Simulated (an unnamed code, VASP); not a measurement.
# Cross-check of NiGe between VASP and the unnamed code

One calculation is typed for both programs; each brings its own data sets. How far apart do they land? The structure shown is the end of the unnamed-code relaxation below.

Program: the unnamed code. Level of theory: plane waves, with VASP 6.6.1 beside it; PBEsol. Results are calculated unless marked as measured.

## (1) Starting point

Symmetry: Pnma, No. 62, orthorhombic system. Conventional cell: a = 5.320 Å, b = 3.483 Å, c = 5.619 Å, α = 90.00°, β = 90.00°, γ = 90.00°. Nearest to Ge lie 6 Ni at 2.32 to 2.47 Å. Ni has 6 Ge at 2.32 to 2.47 Å nearest. Farther neighbours are not listed.

As a file:

```cif
data_structure
_symmetry_space_group_name_H-M 'Pnma'
_symmetry_Int_Tables_number 62
_cell_length_a 5.3205
_cell_length_b 3.4828
_cell_length_c 5.6189
_cell_angle_alpha 90.000
_cell_angle_beta 90.000
_cell_angle_gamma 90.000
_cell_volume 104.12
loop_
_atom_site_label
_atom_site_type_symbol
_atom_site_symmetry_multiplicity
_atom_site_Wyckoff_symbol
_atom_site_fract_x
_atom_site_fract_y
_atom_site_fract_z
_atom_site_occupancy
Ge1 Ge 4 c 0.31253 0.75000 0.09258 1
Ni1 Ni 4 c 0.00828 0.25000 0.18733 1
```

## (2) the unnamed code: relaxation, PBEsol

The unnamed code runs on its PAW soft_1 files.

This run makes the geometry at which the two programs are then compared.

Input file input.yaml:

```yaml
crystal:
  lattice:
    - [5.329180335, 0.0, 0.0]
    - [0.0, 3.466073145, 0.0]
    - [0.0, 0.0, 5.61893486]
  atoms:
    - { symbol: Ge, position: [0.3113836, 0.75, 0.088944] }
    - { symbol: Ge, position: [0.1886164, 0.25, 0.588944] }
    - { symbol: Ge, position: [0.8113836, 0.75, 0.411056] }
    - { symbol: Ge, position: [0.6886164, 0.25, 0.911056] }
    - { symbol: Ni, position: [0.0071332, 0.25, 0.18917] }
    - { symbol: Ni, position: [0.4928668, 0.75, 0.68917] }
    - { symbol: Ni, position: [0.5071332, 0.25, 0.31083] }
    - { symbol: Ni, position: [0.9928668, 0.75, 0.81083] }
kpoints:
  mp_grid: { grid: [8, 13, 8] }
scf:
  occupations: { method: fermi_dirac, width: 0.05 }
hamiltonian:
  xc: pbesol
  pseudopotentials: { kind: paw, paw: { folder: soft_1 }, xc_functional: pbe }
basis:
  ecutwfc: 600
output:
  forces: true
  stress: true
relax:
  f_tol: 0.005
  max_steps: 70
  cell: { stress_tol: 0.02, p_target: 0, fix: [c, alpha, beta, gamma] }
```

Run with:

```bash
$ dft run input.yaml --threads 4 --pin off --max-ram 10240MiB --backend cpu --events-out ev --progress --plain --runs-dir out
```

Numbers of over 12 decimals in the logs are rounded to 6 here.

Output:

```text
Engine: dft, aarch64-unknown-linux-gnu
Pseudopotentials: kind: paw
Pseudopotential: Ge, paw, valence charge 14, recommended cutoff 420 eV (normal), soft_1/Ge.paw
Pseudopotential: Ni, paw, valence charge 18, recommended cutoff 420 eV (normal), soft_1/Ni.paw
Functional definition: PBEsol
  exchange = pbesol_x
  correlation = pbesol_c
Crystal: 8 atoms, lattice volume = 103.789 Å³
Basis set: ecut = 600 eV, 3463 PW (Γ), exchange–correlation on 90×60×90 points (8 copies of the dense FFT grid, shifted against one another)
Bands: 77, of which v1, the nominal top of the filled ones, is band 64 counted from 1 (63 counted from 0)
Symmetry: 8 space group operations
Space group: Pnma (ITA 62), of the structure as read, at distance tolerance 4.7e-5 Å
k-points: 175 of 832
Non-local potential: Ge, projectors of the file, l = 0: 2, l = 1: 2, l = 2: 3, l = 3: 1
Non-local potential: Ni, projectors of the file, l = 0: 3, l = 1: 2, l = 2: 3, l = 3: 1
PAW form: soft (Blöchl's): semilocal exchange-correlation on the pseudo side does not see the compensation charge
PAW frozen core: Ge, regenerated for the run's functional, and the local potential with it (the file was generated under x = pbe(κ = 0.804, μ = 0.219515), c = pbe(β = 0.066725))
PAW frozen core: Ni, regenerated for the run's functional, and the local potential with it (the file was generated under x = pbe(κ = 0.804, μ = 0.219515), c = pbe(β = 0.066725))
PAW one-centre angular grid: Ge, 590 points (default); XC on 64 Gauss nodes
PAW one-centre angular grid: Ni, 590 points (default); XC on 64 Gauss nodes
Initial density: superposition of atomic densities (chi_scale 0.1, normalization cell, long waves kept (reshape's long-wave potential 0.00 eV rms))
Initial wavefunctions: pseudopotential atomic-orbital guess
Functional: x = pbesol(κ = 0.804, μ = 0.123457), c = pbesol(β = 0.046)
SCF iter   1: F=—  HF=-40240.679923 eV  |F-HF|=—  |Δ(HF+E_count)|=         —  Δρ=1.51e-1  dr2=2.28e1  ethr=3.10e-3  ⟨swp⟩=4.4  Hψ=51303  notcnv=0  defer=244
preconditioner: auto → Kerker (q_TF=auto, 2.825 Å⁻¹)  [metal: Δε(μ)=0.018 eV  Ē_g=16.582 eV  σ=0.050 eV  W_gap=0.09  n_scr=38 (ndim 8)  ℏωp=35.7 eV  f_vac=0.000  D(μ)=2.22/eV (n_scr^D=10)]
SCF iter   2: F=—  HF=-40238.021352 eV  |F-HF|=—  |Δ(HF+E_count)|=    2.66e0  Δρ=4.75e-2  dr2=3.96e0  ethr=3.10e-3  ⟨swp⟩=3.0  Hψ=21841  notcnv=0  defer=822
SCF iter   3: F=—  HF=-40237.116461 eV  |F-HF|=—  |Δ(HF+E_count)|=   9.05e-1  Δρ=2.39e-2  dr2=1.08e0  ethr=3.10e-3  ⟨swp⟩=2.1  Hψ=16892  notcnv=0  defer=782
SCF iter   4: F=—  HF=-40236.918130 eV  |F-HF|=—  |Δ(HF+E_count)|=   1.98e-1  Δρ=1.08e-2  dr2=7.06e-2  ethr=8.46e-4  ⟨swp⟩=2.3  Hψ=19009  notcnv=0  defer=782
SCF iter   5: F=—  HF=-40236.913230 eV  |F-HF|=—  |Δ(HF+E_count)|=   4.90e-3  Δρ=4.48e-3  dr2=2.35e-2  ethr=5.52e-5  ⟨swp⟩=2.0  Hψ=25725  notcnv=0  defer=775
SCF iter   6: F=—  HF=-40236.909538 eV  |F-HF|=—  |Δ(HF+E_count)|=   3.69e-3  Δρ=2.16e-3  dr2=4.02e-3  ethr=1.84e-5  ⟨swp⟩=2.0  Hψ=20385  notcnv=0  defer=775
SCF iter   7: F=—  HF=-40236.908941 eV  |F-HF|=—  |Δ(HF+E_count)|=   5.97e-4  Δρ=4.36e-4  dr2=1.84e-4  ethr=3.14e-6  ⟨swp⟩=2.0  Hψ=18284  notcnv=0  defer=775
SCF iter   8: F=—  HF=-40236.908906 eV  |F-HF|=—  |Δ(HF+E_count)|=   3.55e-5  Δρ=1.31e-4  dr2=1.98e-5  ethr=1.44e-7  ⟨swp⟩=2.0  Hψ=22154  notcnv=0  defer=775
SCF iter   9: F=—  HF=-40236.908890 eV  |F-HF|=—  |Δ(HF+E_count)|=   1.58e-5  Δρ=2.57e-5  dr2=5.08e-7  ethr=1.54e-8  ⟨swp⟩=2.1  Hψ=20945  notcnv=0  defer=775
SCF iter  10: F=-40236.908890 eV  HF=-40236.908890 eV  |F-HF|=2.00e-8  |Δ(HF+E_count)|=   1.42e-7  Δρ=6.33e-6  dr2=3.11e-8  ethr=7.81e-11  ⟨swp⟩=4.3  Hψ=48294  notcnv=0
SCF 1 converged in 10 iterations: F = -40236.908890 eV  dr2 = 3.11e-8
  greatest PAW one-centre occupation: 1.001 electrons in one spin orbital (limit 2), on the Ni atom at site 6 (counted from 0), in its partial waves of l = 1
relax step   1: F+E_penalty+E_count = -40236.90888997 eV  Δ(F+E_penalty+E_count) = +0.000e0 eV  max|allowed force component| = 1.320e-1 eV/Å  Δτ_max = 0.0000 Å  P = +1.650 GPa  Ω = 103.789 Å³  fix = [c, alpha, beta, gamma]  reactions: c +3.951 GPa  (10 SCF iters, dr2 threshold 1.00e-7 eV, accepted)
[...]
relax step   4: F+E_penalty+E_count = -40236.91670417 eV  Δ(F+E_penalty+E_count) = -1.297e-5 eV  max|allowed force component| = 2.351e-3 eV/Å  Δτ_max = 0.0008 Å  P = +0.795 GPa  Ω = 104.127 Å³  energy of the carried Pulay correction = -4.730e-5 eV  fix = [c, alpha, beta, gamma]  reactions: c +2.426 GPa  (6 SCF iters, dr2 threshold 1.09e-8 eV, accepted)
[...]
relax step   5: F+E_penalty+E_count = -40236.91671075 eV  Δ(F+E_penalty+E_count) = -6.579e-6 eV  max|allowed force component| = 1.013e-3 eV/Å  Δτ_max = 0.0003 Å  P = +0.808 GPa  Ω = 104.119 Å³  energy of the carried Pulay correction = -4.630e-5 eV  fix = [c, alpha, beta, gamma]  reactions: c +2.434 GPa  (6 SCF iters, dr2 threshold 3.37e-9 eV, accepted)
[...]
relax step   6: F+E_penalty+E_count = -40236.91675540 eV  Δ(F+E_penalty+E_count) = -4.465e-5 eV  max|allowed force component| = 1.015e-3 eV/Å  Δτ_max = 0.0000 Å  P = +0.807 GPa  Ω = 104.119 Å³  fix = [c, alpha, beta, gamma]  reactions: c +2.433 GPa  stress off target by 1.68e-2 GPa on what of the cell is left free  SCF on the basis re-selected at this cell (its energy is not comparable with the rows above)  (8 SCF iters)
basis re-selected at this cell: Δ(F+E_penalty+E_count) = -4.465e-5 eV, ΔP = -0.001 GPa vs the last step (what re-selecting the basis moved, of the pressure what is left beyond the Pulay correction that the steps carried, after the strain that the cell walked since its last selection, with what the two solves' SCF thresholds leave and, on support functions, any second-order correction that the steps lacked; it is no m [...]
SCF converged after 8 iterations
Free energy (F): -40236.916755 eV
Harris-Foulkes:  -40236.916755 eV  (|F-HF|=7.28e-12)
Internal energy: -40236.897693 eV  (E = F + TS)
E sigma→0 (E₀):  -40236.907224 eV
Entropy (-TS):   -0.019063 eV (-2.383 meV/atom)
Fermi energy:    15.812676 eV
--- Per-component energies (eV) ---
  E_band       = -1532.317160
  E_kinetic    = 1748.687515
  E_local      = -19455.582543  (includes V_loc(G=0)·N_el)
  E_nonlocal   = 419.345906
  E_hartree    = 10087.831493
  E_xc         = -740.210098
  E_vxc        = -851.710843  (∫ρ·V_xc dr)
  E_paw        = -14385.651530  (= ΣΔE_a)
  E_vpaw       = -3568.721211  (= ΣTr[D̂ρ^β])
  E_aug_tail   = 0.001031  (compensation charges beyond the density's cutoff)
  E_ewald      = -17915.780375
  E_core_change = 4.460908  (= ΣΔE_core)
  E_smearing   = -0.019063  (= −TS)
  E_closure    = 0.000000  (closes the sum)
  Σ components = -40236.916755   (vs F -40236.916755, Δ=0.00e0)
--- Forces (eV/Å), atoms counted from 1 ---
  atom   1  Ge    -0.00101501     0.00000000    -0.00027542
  atom   2  Ge     0.00101501    -0.00000000    -0.00027542
  atom   3  Ge    -0.00101501     0.00000000     0.00027542
  atom   4  Ge     0.00101501     0.00000000     0.00027542
  atom   5  Ni    -0.00019068     0.00000000    -0.00025239
  atom   6  Ni     0.00019068     0.00000000    -0.00025239
  atom   7  Ni    -0.00019068    -0.00000000     0.00025239
  atom   8  Ni     0.00019068    -0.00000000     0.00025239
  max |Σ_I F_I| component: 1.73e-18 eV/Å
--- Stress (GPa, compression-positive) ---
       -0.016809      -0.000000      -0.000000
       -0.000000       0.004850      -0.000000
       -0.000000      -0.000000       2.433215
  P = ⅓ Tr σ = 0.8071 GPa (8.071 kbar)
--- Relaxed structure (5 steps of the walk, 5 accepted, 1 SCFs on fresh bases) ---
  F+E_penalty+E_count = -40236.91675540 eV   max|allowed force component| = 1.015e-3 eV/Å   (the final SCF, on the basis selected at the relaxed cell)
  cell:  # Å, volume = 104.1193 Å³
    - [5.320457, 0.0, 0.0]
    - [0.0, 3.482800, 0.0]
    - [0.0, 0.0, 5.61893486]
  atoms:
    - { symbol: Ge, position: [0.312531, 0.750000, 0.092575] }
    - { symbol: Ge, position: [0.187469, 0.25, 0.592575] }
    - { symbol: Ge, position: [0.812531, 0.750000, 0.407425] }
    - { symbol: Ge, position: [0.687469, 0.25, 0.907425] }
    - { symbol: Ni, position: [0.00827541, 0.25, 0.187328] }
    - { symbol: Ni, position: [0.491725, 0.750000, 0.687328] }
    - { symbol: Ni, position: [0.508275, 0.25, 0.312672] }
    - { symbol: Ni, position: [0.991725, 0.750000, 0.812672] }
```

Run time: 3.7 min. Hardware: 4 threads of Arm Neoverse V1, shared host; peak memory 1.8 GiB.

In the SCF lines HF is the Harris–Foulkes energy and dr2 the Hartree energy of the density residual, in eV; the loop may stop once dr2 is under the threshold and the program's other checks hold. Hψ counts applications of the Hamiltonian.

## (3) VASP: single point, PBEsol

The same cell, functional, mesh and smearing now go to VASP, with its own data sets.

Lines of VASP's logs that name or quote its potential files are left out.

Input file INCAR:

```
SYSTEM = NiGe
PREC = Accurate
ENCUT = 600
EDIFF = 1E-06
NELM = 120
ISMEAR = -1
SIGMA = 0.05
LREAL = .FALSE.
ALGO = Normal
GGA = PS
NBANDS = 59
LASPH = .TRUE.
LORBIT = 11
LWAVE = .FALSE.
LCHARG = .FALSE.
ISIF = 2
GGA_COMPAT = .FALSE.
KPAR = 2
```

Input file POSCAR:

```
NiGe
1.0
    5.3204568954      0.0000000000      0.0000000000
    0.0000000000      3.4827997108      0.0000000000
    0.0000000000      0.0000000000      5.6189348600
Ge Ni
4 4
Direct
    0.3125313686      0.7500000000      0.0925752632
    0.1874686314      0.2500000000      0.5925752632
    0.8125313686      0.7500000000      0.4074247368
    0.6874686314      0.2500000000      0.9074247368
    0.0082754060      0.2500000000      0.1873278610
    0.4917245940      0.7500000000      0.6873278610
    0.5082754060      0.2500000000      0.3126721390
    0.9917245940      0.7500000000      0.8126721390
```

Input file KPOINTS:

```
Automatic mesh
0
Gamma
8 13 8
0 0 0
```

Potentials, in the order of the species: Ge_d and Ni (PBE family, release 64).

Run with:

```bash
$ mpirun -np 2 vasp_std
```

Output:

```text
[banner, memory and clock lines left out]
running    2 mpi-ranks, on    1 nodes
 distrk:  each k-point on    1 cores,    2 groups
 distr:  one band on    1 cores,    1 groups

 POSCAR found type information on POSCAR GeNi
 POSCAR found :  2 types and       8 ions
|                                                                             |
|               ----> ADVICE to this user running VASP <----                  |
|                                                                             |
|     You enforced a specific xc type in the INCAR file but a different       |
|     [... a line on the potential file left out ...]
|     I HOPE YOU KNOW WHAT YOU ARE DOING!                                     |
|                                                                             |

 LDA part: xc-table for (Slater+PW92), standard interpolation
 POSCAR, INCAR and KPOINTS ok, starting setup
 FFT: planning ... GRIDC
 FFT: planning ... GRID_SOFT
 FFT: planning ... GRID
 WAVECAR not read
 entering main loop
       N       E                     dE             d eps       ncg     rms          rms(c)
DAV:   1     0.108412480491E+04    0.10841E+04   -0.43721E+04 24450   0.473E+03
DAV:   2     0.184547927316E+03   -0.89958E+03   -0.85501E+03 20650   0.107E+03
DAV:   3    -0.343890142774E+02   -0.21894E+03   -0.20870E+03 20668   0.293E+02
DAV:   4    -0.526206846214E+02   -0.18232E+02   -0.17851E+02 22948   0.956E+01
DAV:   5    -0.531174362779E+02   -0.49675E+00   -0.49503E+00 22556   0.178E+01    0.246E+01
DAV:   6    -0.606032830036E+02   -0.74858E+01   -0.89635E+01 24240   0.100E+02    0.334E+01
DAV:   7    -0.473101617770E+02    0.13293E+02   -0.32370E+01 22346   0.679E+01    0.348E+00
DAV:   8    -0.473650708415E+02   -0.54909E-01   -0.38559E+00 24781   0.134E+01    0.337E+00
DAV:   9    -0.472776793162E+02    0.87392E-01   -0.69087E-01 24466   0.783E+00    0.679E-01
DAV:  10    -0.472756137803E+02    0.20655E-02   -0.55222E-02 22088   0.253E+00    0.330E-01
DAV:  11    -0.472753162485E+02    0.29753E-03   -0.53219E-03 28611   0.544E-01    0.133E-01
DAV:  12    -0.472753584287E+02   -0.42180E-04   -0.36713E-04 27213   0.151E-01    0.463E-02
DAV:  13    -0.472753417478E+02    0.16681E-04   -0.50826E-05 25553   0.846E-02    0.617E-03
DAV:  14    -0.472753416694E+02    0.78362E-07   -0.11908E-05 19496   0.200E-02    0.401E-03
DAV:  15    -0.472753415994E+02    0.70018E-07   -0.41452E-07 11561   0.553E-03
   1 F= -.47275342E+02 E0= -.47265817E+02  d E =-.190499E-01
```

Hardware: 2 MPI ranks of Intel Xeon Platinum 8488C (Sapphire Rapids), shared host.

From OUTCAR (step 3):

```text
ion  position               nearest neighbor table
   1  0.313  0.750  0.093-   8 2.32   7 2.38   7 2.38   5 2.44   5 2.44   6 2.47   4 2.85   4 2.85

  LATTYP: Found a simple orthorhombic cell.
 ALAT       =     3.4827997108
 B/A-ratio  =     1.5276379170
 C/A-ratio  =     1.6133384996

 Subroutine GETGRP returns: Found  8 space group operations
 (whereof  2 operations were pure point group operations)

The static configuration has the point symmetry S_2 .
 The point group associated with its full space group is D_2h.

 Found    175 irreducible k-points:

   k-points           NKPTS =    175   k-points in BZ     NKDIM =    175   number of bands    NBANDS=     59

   dimension x,y,z NGX =    48 NGY =   28 NGZ =   48
   dimension x,y,z NGXF=    96 NGYF=   56 NGZF=   96

   ENCUT  =  600.0 eV  44.10 Ry    6.64 a.u.  10.63  6.96 11.22*2*pi/ulx,y,z

   NELECT =      96.0000    total number of electrons

 k-points in reciprocal lattice and weights: Automatic mesh
   0.00000000  0.00000000  0.00000000       0.001
   0.12500000  0.00000000  0.00000000       0.002
   0.25000000  0.00000000  0.00000000       0.002
   0.37500000  0.00000000  0.00000000       0.002
   0.50000000  0.00000000  0.00000000       0.001
   0.00000000  0.07692308  0.00000000       0.002
   0.12500000  0.07692308  0.00000000       0.005
   0.25000000  0.07692308  0.00000000       0.005
   0.37500000  0.07692308  0.00000000       0.005
[...]
0.37500000  0.46153846  0.50000000       0.005
   0.50000000  0.46153846  0.50000000       0.002

 average (electrostatic) potential at core
       1 -69.8054       2 -69.8054       3 -69.8054       4 -69.8054       5 -82.3607
       6 -82.3607       7 -82.3607       8 -82.3607

 E-fermi :   9.1510

 k-point     1 :       0.0000    0.0000    0.0000
  band No.  band energies     occupation
    ...
     44       7.3888      2.00000
     45       7.6620      2.00000
     46       7.9069      2.00000
     47       8.0954      2.00000
     48       8.3166      2.00000
     49       9.9222      0.00000
     50      10.0016      0.00000
     51      13.0019      0.00000
     52      13.1924      0.00000
     53      13.4069      0.00000
    ...

 k-point     2 :       0.1250    0.0000    0.0000
  band No.  band energies     occupation
    ...
     44       7.4179      2.00000
     45       7.6120      2.00000
     46       8.0206      2.00000
     47       8.2018      2.00000
     48       8.3323      2.00000
     49      10.1516      0.00000
     50      10.4125      0.00000
     51      12.9689      0.00000
     52      13.0742      0.00000
     53      13.2556      0.00000
    ...

 k-point     3 :       0.2500    0.0000    0.0000
  band No.  band energies     occupation
    ...
     44       7.4517      2.00000
     45       7.5335      2.00000
     46       7.8388      2.00000
     47       8.5242      1.99999
     48       8.8080      1.99791
     49      10.7216      0.00000
     50      11.4034      0.00000
     51      12.2569      0.00000
     52      12.5419      0.00000
     53      13.2525      0.00000
    ...

  Total        0.1266584      0.0796692      1.6657652     -0.0000000      0.0000000      0.0000000
  in kB        1.9490064      1.2259410     25.6326167     -0.0000000      0.0000000      0.0000000
  external PRESSURE =       9.6025214 kB  Pullay stress =       0.0000000 kB

  energy-cutoff  :      600.00
  volume of cell :      104.12
      direct lattice vectors                 reciprocal lattice vectors
     5.320456895  0.000000000  0.000000000     0.187953783  0.000000000  0.000000000
     0.000000000  3.482799711  0.000000000     0.000000000  0.287125325  0.000000000
     0.000000000  0.000000000  5.618934860     0.000000000  0.000000000  0.177969673

 POSITION                                       TOTAL-FORCE (eV/Angst)
 -----------------------------------------------------------------------------------
      1.66281      2.61210      0.52017        -0.003112      0.000000      0.003926
      0.99742      0.87070      3.32964         0.003112     -0.000000      0.003926
      4.32304      2.61210      2.28929        -0.003112      0.000000     -0.003926
      3.65765      0.87070      5.09876         0.003112     -0.000000     -0.003926
      0.04403      0.87070      1.05258         0.006379     -0.000000      0.000295
      2.61620      2.61210      3.86205        -0.006379      0.000000      0.000295
      2.70426      0.87070      1.75688         0.006379     -0.000000     -0.000295
      5.27643      2.61210      4.56635        -0.006379     -0.000000     -0.000295
 -----------------------------------------------------------------------------------
    total drift:                                0.000000      0.000000     -0.000000

  FREE ENERGIE OF THE ION-ELECTRON SYSTEM (eV)
  ---------------------------------------------------
  free  energy   TOTEN  =       -47.2753415994 eV

  energy  without entropy=      -47.2562917390  energy(sigma->0) =      -47.26581667

 total charge
# of ion       s       p       d       tot
------------------------------------------
    1        1.137   1.209  10.095  12.441
    2        1.137   1.209  10.095  12.441
    3        1.137   1.209  10.095  12.441
    4        1.137   1.209  10.095  12.441
    5        0.471   0.563   8.463   9.497
    6        0.471   0.563   8.463   9.497
    7        0.471   0.563   8.463   9.497
    8        0.471   0.563   8.463   9.497
--------------------------------------------------
tot          6.429   7.091  74.232  87.752

[... 3 further parts left out ...]
```

This run has no spin polarisation, so a moment on Ni, if there is one, isn't seen.

## (4) Comparison

Known differences besides the potentials themselves: the data sets hold 128 valence electrons in the unnamed code (on its PAW soft_1 files) and 96 in VASP; the unnamed code makes its cores anew for this functional, VASP keeps those of its PBE data sets; the unnamed code's pressure holds a Pulay correction, VASP's none. Total energies have different zeros and are not compared.

Both answers:

```tsv
quantity	unnamed code	VASP	difference
pressure (GPa)	0.81	0.96	-0.15
```

The largest component of a force difference here is 7 meV/Å.

## (5) What came out

| Quantity | Value |
| --- | --- |
| difference in pressure (single point, PBEsol) | -0.15 GPa |

In words: The difference in pressure is -0.15 GPa (single point, PBEsol), within the 1 GPa picked in this series as the mark of a large difference. The data sets hold unlike numbers of valence electrons (128 in the unnamed code and 96 in VASP), so part of the differences may come from the potentials. Such differences can come from data sets, numerical settings and the points named under the comparisons, not from the functional's error against experiment.

[Lines on the potential files, build, host, timing and source positions are cut from VASP's logs without a mark.]

[Logs are printed without paths, hosts, clocks, repeated set-up lines and the standing remarks that a program may print on its own settings, such as how far it seeks lower states.]

[Hosts, paths, dates, database ids (printed as entryN), source tags and the programs' standing remarks are cut or masked in the printed files.]

[VASP runs that did not converge can be left out without a line of their own.]
